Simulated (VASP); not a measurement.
A 70-atom supercell of SiC (4h) holds Si vacancy with a neighbouring C vacancy in charge state +0. It is relaxed twice: without spin polarisation (0 μB, with smeared occupations at the frontier levels), and with spin polarisation and the total moment held at 2 μB. An open-shell singlet, which could lie lower than the first, is not tried. All values below come from PBE GGA, VASP's PBE PAW potentials (set 64) (plane waves; VASP). Numerical set-up: PREC = Normal, LREAL = Auto, ISYM = 0, EDIFF = 1E-5, 400 eV cut-off, 1×1×1 Γ-centred mesh, Gaussian smearing of 0.050 eV, potentials Si C.

The supercell is sampled at Γ alone, which is coarse: total energies, pressure and levels can be off, energies of defects by several tenths of an eV.

**Question.** Which spin state lies lower, and by how much?

**Answer.** The state with 2 μB lies lower, by 0.32 eV against the run without spin polarisation.

The cell is a supercell with a defect, built from SiC (4h).
